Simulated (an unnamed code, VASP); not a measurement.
# CePbSe3 in two plane-wave programs

Wanted: the spread between two codes on one cell, functional and k mesh. The cell is generated by rule, not measured, and may not be a known phase. The cell is taken from a series of runs on this material, whose earlier steps may have relaxed, scaled, displaced or heated it; both programs get it as it stands.

Calculated with the unnamed code; plane waves, with VASP 6.6.1 beside it; PBE.

The structure was built from a prototype and need not be the compound's stable phase.

## 1. Starting point

It takes space group P4/mbm (No. 127, tetragonal). Conventional cell: a = 7.502 Å, b = 7.502 Å, c = 5.564 Å, α = 90.00°, β = 90.00°, γ = 90.00°. Nearest to Pb lie 4 Se at 3.25 Å. Ce has 6 Se at 2.78 to 2.83 Å nearest. Nearest to Se lie 2 Ce at 2.83 Å and 2 Pb at 3.25 Å. Nearest to Se lie 2 Ce at 2.78 Å. Farther neighbours and most contacts between anions are not listed.

## 2. VASP: relaxation of cell and atoms, PBE

The relaxed volume is the usual yardstick between codes: in a stiff, nearly cubic crystal its relative difference is about their pressure difference at one cell divided by the bulk modulus.

Lines of VASP's logs that name or quote its potential files are left out.

Input file INCAR:

```
SYSTEM = CePbSe3
PREC = Accurate
ENCUT = 500
EDIFF = 1E-07
NELM = 200
ISMEAR = 0
SIGMA = 0.01
LREAL = .FALSE.
ALGO = Normal
GGA = PE
NBANDS = 54
LASPH = .TRUE.
LORBIT = 11
LWAVE = .FALSE.
LCHARG = .FALSE.
ISIF = 3
IBRION = 2
NSW = 80
EDIFFG = -0.005
GGA_COMPAT = .FALSE.
NELMIN = 4
EFERMI = MIDGAP
LMAXMIX = 6
KPAR = 2
```

Input file POSCAR:

```
CePbSe3
1.0
    7.5024610000      0.0000000000      0.0000000000
    0.0000000000      7.5024610000      0.0000000000
    0.0000000000      0.0000000000      5.5636070000
Pb Ce Se
2 2 6
Direct
    0.5000000000      0.0000000000      0.0000000000
    0.0000000000      0.5000000000      0.0000000000
    0.0000000000      0.0000000000      0.5000000000
    0.5000000000      0.5000000000      0.5000000000
    0.1580463731      0.6580463730      0.5000000000
    0.8419536270      0.3419536270      0.5000000000
    0.3419536270      0.1580463731      0.5000000000
    0.6580463730      0.8419536270      0.5000000000
    0.0000000000      0.0000000000      0.0000000000
    0.5000000000      0.5000000000      0.0000000000
```

Input file KPOINTS:

```
Automatic mesh
0
Gamma
4 4 6
0 0 0
```

PAW data sets: Pb_d, Ce and Se (PBE family, release 64).

On the command line:

```sh
mpirun -np 2 vasp_std
```

Numbers of over 12 decimals in the logs are rounded to 6 here.

Log:

```text
[banner, memory and clock lines left out]
running    2 mpi-ranks, on    1 nodes
 distrk:  each k-point on    1 cores,    2 groups
 distr:  one band on    1 cores,    1 groups

 POSCAR found type information on POSCAR PbCeSe
 POSCAR found :  3 types and      10 ions
 LDA part: xc-table for (Slater+PW92), standard interpolation
 POSCAR, INCAR and KPOINTS ok, starting setup
 FFT: planning ... GRIDC
 FFT: planning ... GRID_SOFT
 FFT: planning ... GRID
 WAVECAR not read
 entering main loop
       N       E                     dE             d eps       ncg     rms          rms(c)
DAV:   1     0.931369534564E+03    0.93137E+03   -0.35955E+04  2592   0.162E+03
DAV:   2     0.176926267307E+03   -0.75444E+03   -0.71917E+03  2658   0.402E+02
DAV:   3    -0.255028106075E+02   -0.20243E+03   -0.18952E+03  3762   0.202E+02
DAV:   4    -0.515640634173E+02   -0.26061E+02   -0.25352E+02  3382   0.652E+01
DAV:   5    -0.536752199862E+02   -0.21112E+01   -0.21029E+01  4340   0.185E+01    0.192E+01
DAV:   6    -0.547905075900E+02   -0.11153E+01   -0.44568E+01  3930   0.224E+01    0.335E+01
DAV:   7    -0.516287697323E+02    0.31617E+01   -0.99705E+01  4336   0.455E+01    0.143E+01
DAV:   8    -0.521763755208E+02   -0.54761E+00   -0.82167E+00  4144   0.140E+01    0.931E+00
DAV:   9    -0.513255458569E+02    0.85083E+00   -0.87103E-01  3614   0.478E+00    0.731E+00
DAV:  10    -0.504774667796E+02    0.84808E+00   -0.97156E-01  4066   0.439E+00    0.515E+00
DAV:  11    -0.502049770710E+02    0.27249E+00   -0.32211E-01  4444   0.237E+00    0.379E+00
DAV:  12    -0.501814101104E+02    0.23567E-01   -0.30417E-02  4688   0.684E-01    0.362E+00
DAV:  13    -0.500419111988E+02    0.13950E+00   -0.15297E-01  4062   0.163E+00    0.256E+00
DAV:  14    -0.499837515184E+02    0.58160E-01   -0.17995E+00  3662   0.521E+00    0.233E+00
[...]
DAV:  20    -0.499333024605E+02   -0.56235E-04   -0.29125E-04  4454   0.760E-02    0.669E-02
DAV:  21    -0.499332473841E+02    0.55076E-04   -0.34919E-04  4082   0.850E-02    0.279E-02
DAV:  22    -0.499332591184E+02   -0.11734E-04   -0.72555E-05  4354   0.395E-02    0.259E-02
DAV:  23    -0.499332552513E+02    0.38671E-05   -0.62775E-06  4340   0.129E-02    0.196E-02
DAV:  24    -0.499332503347E+02    0.49165E-05   -0.36200E-05  4204   0.249E-02    0.365E-03
DAV:  25    -0.499332504098E+02   -0.75094E-07   -0.30425E-06  4306   0.729E-03    0.604E-03
DAV:  26    -0.499332502511E+02    0.15876E-06   -0.19144E-06  3256   0.673E-03    0.146E-03
DAV:  27    -0.499332502871E+02   -0.36015E-07   -0.10922E-07  2100   0.194E-03
   1 F= -.49933250E+02 E0= -.49933250E+02  d E =-.499333E+02
 curvature:   0.00 expect dE= 0.000E+00 dE for cont linesearch  0.000E+00
 trial: gam= 0.00000 g(F)=  0.994E-06 g(S)=  0.692E-04 ort = 0.000E+00 (trialstep = 0.100E+01)
 search vector abs. value=  0.702E-04
 bond charge predicted
       N       E                     dE             d eps       ncg     rms          rms(c)
DAV:   1    -0.499343486040E+02   -0.10984E-02   -0.22028E-02  3482   0.116E+00    0.303E-01
DAV:   2    -0.499396124382E+02   -0.52638E-02   -0.63535E-02  3892   0.114E+00    0.806E-01
DAV:   3    -0.499332768079E+02    0.63356E-02   -0.47084E-02  3942   0.101E+00    0.882E-02
DAV:   4    -0.499332756981E+02    0.11098E-05   -0.16112E-03  3396   0.223E-01    0.356E-02
DAV:   5    -0.499332732625E+02    0.24356E-05   -0.10726E-04  4202   0.487E-02    0.192E-02
DAV:   6    -0.499332721847E+02    0.10778E-05   -0.78167E-06  3856   0.173E-02    0.144E-02
DAV:   7    -0.499332715366E+02    0.64806E-06   -0.60270E-06  4260   0.849E-03    0.569E-03
DAV:   8    -0.499332721070E+02   -0.57036E-06   -0.30503E-06  4540   0.688E-03    0.217E-03
DAV:   9    -0.499332722975E+02   -0.19056E-06   -0.35178E-07  2902   0.301E-03    0.144E-03
DAV:  10    -0.499332725566E+02   -0.25902E-06   -0.67330E-08  1844   0.149E-03    0.618E-04
DAV:  11    -0.499332725445E+02    0.12033E-07   -0.38751E-08  1702   0.143E-03
   2 F= -.49933273E+02 E0= -.49933273E+02  d E =-.222574E-04
 trial-energy change:   -0.000022  1 .order   -0.000024   -0.000070    0.000023
 step:   0.7365(harm=  0.7540)  dis= 0.00006  next Energy=   -49.933276 (dE=-0.253E-04)
 bond charge predicted
       N       E                     dE             d eps       ncg     rms          rms(c)
DAV:   1    -0.499333517395E+02   -0.79183E-04   -0.15342E-03  3472   0.306E-01    0.811E-02
DAV:   2    -0.499337256123E+02   -0.37387E-03   -0.45685E-03  3872   0.309E-01    0.208E-01
DAV:   3    -0.499332764919E+02    0.44912E-03   -0.31109E-03  3858   0.244E-01    0.200E-02
DAV:   4    -0.499332770091E+02   -0.51719E-06   -0.10437E-04  3278   0.576E-02    0.976E-03
DAV:   5    -0.499332763735E+02    0.63556E-06   -0.68145E-06  4208   0.130E-02    0.581E-03
DAV:   6    -0.499332759721E+02    0.40147E-06   -0.64512E-07  3132   0.390E-03    0.373E-03
DAV:   7    -0.499332756569E+02    0.31517E-06   -0.41330E-07  2534   0.260E-03    0.134E-03
DAV:   8    -0.499332754845E+02    0.17237E-06   -0.12125E-07  1988   0.229E-03    0.399E-04
DAV:   9    -0.499332754658E+02    0.18737E-07   -0.45113E-08  1706   0.154E-03
   3 F= -.49933275E+02 E0= -.49933275E+02  d E =-.251787E-04
 curvature:  -0.38 expect dE=-0.252E-05 dE for cont linesearch -0.188E-08
 trial: gam= 0.10393 g(F)=  0.186E-05 g(S)=  0.485E-05 ort =-0.593E-06 (trialstep = 0.947E+00)
 search vector abs. value=  0.734E-05
 reached required accuracy - stopping structural energy minimisation
```

OUTCAR, selected parts (step 2):

```text
ion  position               nearest neighbor table
   1  0.500  0.000  0.000-   8 3.25   8 3.25   7 3.25   7 3.25
   2  0.000  0.500  0.000-   6 3.25   6 3.25   5 3.25   5 3.25
   3  0.000  0.000  0.500-   9 2.78   9 2.78   6 2.83   8 2.83   7 2.83   5 2.83
   4  0.500  0.500  0.500-  10 2.78  10 2.78   5 2.83   7 2.83   6 2.83   8 2.83
   5  0.158  0.658  0.500-   4 2.83   3 2.83   2 3.25   2 3.25
   6  0.842  0.342  0.500-   3 2.83   4 2.83   2 3.25   2 3.25
   7  0.342  0.158  0.500-   4 2.83   3 2.83   1 3.25   1 3.25
   8  0.658  0.842  0.500-   3 2.83   4 2.83   1 3.25   1 3.25
   9  0.000  0.000  0.000-   3 2.78   3 2.78
  10  0.500  0.500  0.000-   4 2.78   4 2.78

  LATTYP: Found a simple tetragonal cell.
 ALAT       =     7.5024610000
 C/A-ratio  =     0.7415709325

 Subroutine GETGRP returns: Found 16 space group operations
 (whereof  8 operations were pure point group operations)

The static configuration has the point symmetry C_4h.
 The point group associated with its full space group is D_4h.

 Found     24 irreducible k-points:

   k-points           NKPTS =     24   k-points in BZ     NKDIM =     24   number of bands    NBANDS=     54

   dimension x,y,z NGX =    56 NGY =   56 NGZ =   42
   dimension x,y,z NGXF=   112 NGYF=  112 NGZF=   84

   ENCUT  =  500.0 eV  36.75 Ry    6.06 a.u.  13.68 13.68 10.14*2*pi/ulx,y,z

   NELECT =      88.0000    total number of electrons

 k-points in reciprocal lattice and weights: Automatic mesh
   0.00000000  0.00000000  0.00000000       0.010
   0.25000000  0.00000000  0.00000000       0.042
   0.50000000  0.00000000  0.00000000       0.021
   0.25000000  0.25000000  0.00000000       0.042
   0.50000000  0.25000000  0.00000000       0.042
   0.50000000  0.50000000  0.00000000       0.010
   0.00000000  0.00000000  0.16666667       0.021
   0.25000000  0.00000000  0.16666667       0.083
   0.50000000  0.00000000  0.16666667       0.042
[...]
0.50000000  0.25000000  0.50000000       0.042
   0.50000000  0.50000000  0.50000000       0.010

 average (electrostatic) potential at core
       1 -94.4335       2 -94.4335       3 -80.4727       4 -80.4727       5 -53.7626
       6 -53.7626       7 -53.7626       8 -53.7626       9 -53.9169      10 -53.9169

 E-fermi :   3.6205

 k-point     1 :       0.0000    0.0000    0.0000
  band No.  band energies     occupation
    ...
     40       2.4591      2.00000
     41       2.4591      2.00000
     42       2.5523      2.00000
     43       3.1329      2.00000
     44       3.1329      2.00000
     45       4.0716      0.00000
     46       4.1003      0.00000
     47       4.1409      0.00000
     48       4.1702      0.00000
     49       4.1702      0.00000
    ...

 k-point     2 :       0.2500    0.0000    0.0000
  band No.  band energies     occupation
    ...
     40       2.4680      2.00000
     41       2.5433      2.00000
     42       2.5870      2.00000
     43       3.0297      2.00000
     44       3.1354      2.00000
     45       4.0843      0.00000
     46       4.1018      0.00000
     47       4.1515      0.00000
     48       4.1852      0.00000
     49       4.1879      0.00000
    ...

 k-point     3 :       0.5000    0.0000    0.0000
  band No.  band energies     occupation
    ...
     40       2.2227      2.00000
     41       2.5203      2.00000
     42       2.5203      2.00000
     43       3.1489      2.00000
     44       3.1489      2.00000
     45       4.0988      0.00000
     46       4.0988      0.00000
     47       4.1862      0.00000
     48       4.1862      0.00000
     49       4.2468      0.00000
    ...

  Total       -0.0063091     -0.0063091      0.0304233      0.0000000      0.0000000      0.0000000
  in kB       -0.0323018     -0.0323018      0.1557632      0.0000000      0.0000000      0.0000000
  external PRESSURE =       0.0303865 kB  Pullay stress =       0.0000000 kB

  energy-cutoff  :      500.00
  volume of cell :      312.93
      direct lattice vectors                 reciprocal lattice vectors
     7.500374241  0.000000000  0.000000000     0.133326680  0.000000000  0.000000000
     0.000000000  7.500374241  0.000000000     0.000000000  0.133326680 -0.000000000
     0.000000000  0.000000000  5.562702278     0.000000000 -0.000000000  0.179768744

 POSITION                                       TOTAL-FORCE (eV/Angst)
 -----------------------------------------------------------------------------------
      3.75019      0.00000      0.00000        -0.000000      0.000000     -0.000000
      0.00000      3.75019      0.00000        -0.000000      0.000000     -0.000000
      0.00000      0.00000      2.78135        -0.000000      0.000000     -0.000000
      3.75019      3.75019      2.78135        -0.000000     -0.000000     -0.000000
      1.18535      4.93554      2.78135        -0.002193     -0.002193     -0.000000
      6.31502      2.56484      2.78135         0.002193      0.002193      0.000000
      2.56484      1.18535      2.78135         0.002193     -0.002193     -0.000000
      4.93554      6.31502      2.78135        -0.002193      0.002193      0.000000
      0.00000      0.00000      0.00000        -0.000000      0.000000     -0.000000
      3.75019      3.75019      0.00000        -0.000000      0.000000     -0.000000
 -----------------------------------------------------------------------------------
    total drift:                               -0.000000     -0.000000      0.000000

  FREE ENERGIE OF THE ION-ELECTRON SYSTEM (eV)
  ---------------------------------------------------
  free  energy   TOTEN  =       -49.9332754658 eV

  energy  without entropy=      -49.9332754658  energy(sigma->0) =      -49.93327547

 reached required accuracy - stopping structural energy minimisation

 total charge
# of ion       s       p       d       f       tot
--------------------------------------------------
    1        1.486   0.388   9.830   0.000  11.704
    2        1.486   0.388   9.830   0.000  11.704
    3        2.041   5.735   0.853   1.017   9.646
    4        2.041   5.735   0.853   1.017   9.646
    5        1.463   2.377   0.014   0.000   3.854
    6        1.463   2.377   0.014   0.000   3.854
    7        1.463   2.377   0.014   0.000   3.854
    8        1.463   2.377   0.014   0.000   3.854
    9        1.462   2.382   0.010   0.000   3.854
   10        1.462   2.382   0.010   0.000   3.854
--------------------------------------------------
tot         15.831  26.520  21.442   2.033  65.826

[... 3 further parts left out ...]
```

This run has no spin polarisation, so a moment on Ce, if there is one, isn't seen. Without U or exact exchange, f electrons of an open shell come out too delocalised.

(Part 1 of 2 ends here.)

[Lines on the potential files, build, host, timing and source positions are cut from VASP's logs without a mark.]

[Logs are printed without paths, hosts, clocks, repeated set-up lines and the standing remarks that a program may print on its own settings, such as how far it seeks lower states.]

[Hosts, paths, dates, database ids (printed as entryN), source tags and the programs' standing remarks are cut or masked in the printed files.]

[VASP runs that did not converge can be left out without a line of their own.]
